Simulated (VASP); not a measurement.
Given:

```xyz
95
Lattice="10.1254 0.0000 0.0000 0.0000 10.1254 0.0000 0.0000 0.0000 10.1254" Properties=species:S:1:pos:R:3 pbc="T T T"
Hf     5.0561    10.1112    10.1008
Hf     7.6035     2.5398    10.1181
Hf     7.6032    10.1118     2.5376
Hf    10.1031    10.1212    10.1176
Hf     2.5425     2.5454    10.1245
Hf     5.0553     5.0633    10.1153
Hf     7.5850     7.5849     0.0025
Hf     2.5322     0.0023     2.5388
Hf     5.1118     2.4636     2.4507
Hf     7.5891     5.0656     2.5288
Hf     5.0702    10.1130     5.0667
Hf     7.5962     2.5314     5.0766
Hf     7.5858    10.1078     7.5957
Hf    10.0850     5.0539    10.1161
Hf     2.5421     7.6072    10.1177
Hf    10.1177     2.5302     2.5384
Hf     2.4531     5.1131     2.4575
Hf     5.0619     7.5848     2.5278
Hf    10.0981    10.1010     5.0597
Hf     2.4524     2.4507     5.1359
Hf     5.1529     5.1424     5.1316
Hf     7.6198     7.6114     5.0782
Hf     2.5341    10.1114     7.6128
Hf     5.0809     2.5208     7.5673
Hf     7.6121     5.0748     7.5980
Hf    10.1099     7.6040     2.5454
Hf    10.1084     5.0526     5.0667
Hf     2.5265     7.5904     5.0791
Hf    10.1059     2.5215     7.6013
Hf     2.5293     5.0726     7.5611
Hf     5.0703     7.6038     7.6061
Hf    10.1097     7.5827     7.5966
O      6.3570     1.2104     1.1773
O      8.7973     3.7751     3.7210
O      8.8770     3.8146     1.2096
O      1.2820     6.3770     3.6806
O      8.8796     1.2511     3.8530
O      1.3115     3.7269     6.4263
O      1.2950     1.3077     1.2784
O      3.8219     3.8153     1.3405
O      6.3889     6.3669     3.7686
O      6.2328     6.2527     1.2695
O      8.8217     8.8407     3.7386
O      8.8926     8.8679     1.2091
O      1.3029     1.2667     3.7707
O      3.8378     1.3913     3.8600
O      6.3979     3.8195     6.4077
O      6.1322     3.8034     3.8500
O      8.8702     6.3387     6.3895
O      8.8859     6.3198     3.8498
O      1.3285     8.7809     6.4017
O      6.2331     1.3104     6.2174
O      8.8173     3.7841     8.8018
O      8.8906     3.8123     6.2849
O      1.3223     6.3504     8.7417
O      8.8834     1.2415     8.9148
O      1.2669     3.8149     1.3186
O      1.1886     6.3755     1.1737
O      3.7492     8.8257     3.7244
O      3.8346     8.8594     1.2105
O      6.4057     1.2666     3.6828
O      1.3843     3.8139     3.8543
O      3.8000     6.3723     6.4120
O      3.8213     6.1550     3.8432
O      6.3520     8.8916     6.3855
O      6.3012     8.8665     3.8424
O      8.7611     1.3092     6.3959
O      1.1960     1.2086     6.3418
O      3.7524     3.7727     8.7563
O      3.8347     3.8126     6.0951
O      6.3595     6.3412     8.8452
O      6.3519     6.3688     6.3302
O      8.8170     8.8337     8.7974
O      8.8888     8.8780     6.3102
O      1.3194     1.2992     8.8404
O      3.8265     1.2486     8.9100
O      6.3902     3.7312     1.3150
O      6.3010     3.8187     8.9068
O      8.7682     6.3464     1.3525
O      8.8894     6.3394     8.9161
O      1.3187     8.8752     1.3500
O      1.2331     8.8630     3.8568
O      3.7123     1.2763     6.4226
O      1.2953     6.2470     6.2192
O      3.7629     8.8391     8.8016
O      3.8214     8.8715     6.2841
O      6.3593     1.3102     8.7403
O      1.2320     3.8198     8.9064
O      3.7036     6.3926     1.3105
O      3.8244     6.3193     8.9082
O      6.3720     8.7894     1.3507
O      6.3248     8.8781     8.9127
O      8.8573     1.2937     1.3487
O      1.2289     8.8728     8.9188
O      3.7928     1.2725     1.3178
```
Cell charge +1.

The numbers are results of PBE GGA, VASP's PBE PAW potentials (set 64) (plane waves; VASP), not measurements. Run with PREC = Normal, LREAL = Auto, ISYM = 0, NELECT = 505.0, EDIFF = 1E-5, 400 eV cut-off, 1×1×1 Γ-centred mesh, Gaussian smearing of 0.050 eV, potentials Hf O. Starting moments (MAGMOM): 95*0.0316. The cell's moment is fixed (NUPDOWN = 3). This is an excited high-spin state: in its ground state, an oxygen vacancy of charge +1 has one unpaired electron.

The cell is charged, with a uniform compensating background. The supercell is sampled at Γ alone, which is coarse: total energies, pressure and levels can be off, energies of defects by several tenths of an eV.

Question: The ions are relaxed. Which structure does the run end with?

Answer: 
```xyz
95
Lattice="10.1254 0.0000 0.0000 0.0000 10.1254 0.0000 0.0000 0.0000 10.1254" Properties=species:S:1:pos:R:3 pbc="T T T"
Hf     5.0412    10.1220    10.1215
Hf     7.5732     2.5503    10.0911
Hf     7.5765    10.1014     2.5161
Hf     0.0106    10.1006    10.1023
Hf     2.5706     2.4754     0.0268
Hf     5.0573     5.0633     0.0024
Hf     7.5761     7.6003    10.1075
Hf     2.4783    10.1228     2.5312
Hf     5.1092     2.4965     2.4854
Hf     7.5856     5.0807     2.5127
Hf     5.0503     0.0318     5.0420
Hf     7.5676     2.5359     5.0653
Hf     7.5838    10.1158     7.6086
Hf    10.0727     5.1115     0.0105
Hf     2.5503     7.5848     0.0035
Hf    10.0343     2.4494     2.4945
Hf     2.5363     5.1291     2.5448
Hf     5.0667     7.6065     2.5083
Hf    10.0881    10.1174     5.0464
Hf     2.4922     2.4236     5.1676
Hf     5.1467     5.1242     5.0985
Hf     7.5934     7.6326     5.0404
Hf     2.5072    10.0849     7.6017
Hf     5.0648     2.5441     7.5747
Hf     7.5972     5.1097     7.5966
Hf    10.1058     7.6165     2.5175
Hf    10.0845     5.1099     5.0511
Hf     2.5292     7.6064     5.0381
Hf    10.0607     2.4763     7.6282
Hf     2.5978     5.1424     7.5730
Hf     5.0809     7.6440     7.5830
Hf     0.0072     7.5861     7.5818
O      6.2170     1.2995     1.0568
O      8.8289     3.8113     3.5862
O      8.9544     3.7467     1.0457
O      1.3100     6.4203     3.5664
O      8.9377     1.3047     3.9810
O      1.3811     3.7008     6.7363
O      1.1590     1.2587     1.0872
O      3.8644     3.7948     1.1409
O      6.3781     6.3398     3.6142
O      6.2618     6.3425     1.0755
O      8.7769     8.8524     3.5945
O      8.9293     8.8262     1.0510
O      1.3470     1.3510     3.6293
O      3.9204     1.4547     4.0006
O      6.4262     3.8243     6.5083
O      6.1488     3.7389     3.9592
O      8.8567     6.3050     6.4932
O      8.9099     6.3758     3.9713
O      1.3608     8.7759     6.5067
O      6.1816     1.3577     6.1076
O      8.7498     3.7731     8.6396
O      9.0031     3.7273     6.0941
O      1.3104     6.2997     8.6499
O      8.9386     1.2739     9.0548
O      1.3392     3.7207     1.6458
O      1.2356     6.2891     1.0655
O      3.7086     8.8323     3.5913
O      3.8734     8.8348     1.0662
O      6.4354     1.2727     3.5873
O      1.4490     3.9250     4.1567
O      3.8062     6.3691     6.5007
O      3.8060     6.2122     3.9737
O      6.3939     8.8914     6.4935
O      6.2316     8.8309     3.9761
O      8.7196     1.2819     6.5100
O      1.1244     1.2379     6.1780
O      3.6879     3.7669     8.6423
O      3.8804     3.7804     5.9810
O      6.3873     6.3660     8.6699
O      6.3251     6.4010     6.1622
O      8.7837     8.8252     8.6422
O      8.9458     8.8120     6.1297
O      1.3534     1.2595     8.6875
O      3.9014     1.3019     9.0590
O      6.4388     3.7703     1.4356
O      6.2121     3.7794     9.0386
O      8.8029     6.3348     1.4395
O      8.9068     6.3563     9.0316
O      1.3452     8.8081     1.4453
O      1.1825     8.8786     3.9779
O      3.6793     1.2811     6.5583
O      1.2789     6.2753     6.1064
O      3.7197     8.8269     8.6679
O      3.8817     8.8434     6.1151
O      6.4158     1.3120     8.6383
O      1.1514     3.7177     9.2502
O      3.7367     6.3766     1.4480
O      3.8548     6.3333     9.0362
O      6.3981     8.8246     1.4438
O      6.2561     8.8592     9.0430
O      8.7377     1.2703     1.4326
O      1.1824     8.7961     9.0414
O      3.6945     1.2797     1.4745
```
Cell charge +1. The cell ends with 3.00 μB, on the first 30 sites 0.03 0.02 0.02 0.03 0.02 0.03 0.02 0.07 0.17 0.04 0.06 0.04 0.01 0.01 0.02 0.02 0.20 0.02 0.03 0.05 0.06 0.03 0.04 0.02 0.03 0.02 0.02 0.02 0.01 0.01 μB.

Question: How much energy does the relaxation gain?

Answer: The energy (σ→0) changes by -19.6 meV/atom, in 76 ionic steps.

The cell is a supercell with a defect, built from HfO2 (fluorite, the high-temperature cubic form, which is unstable at 0 K; the monoclinic form is the stable one): vac_O, charge +1. Oxygen atoms throughout the cell shift up or down along z, as in the tetragonal form, so the energy gained is partly the host's own distortion and not the defect's alone.
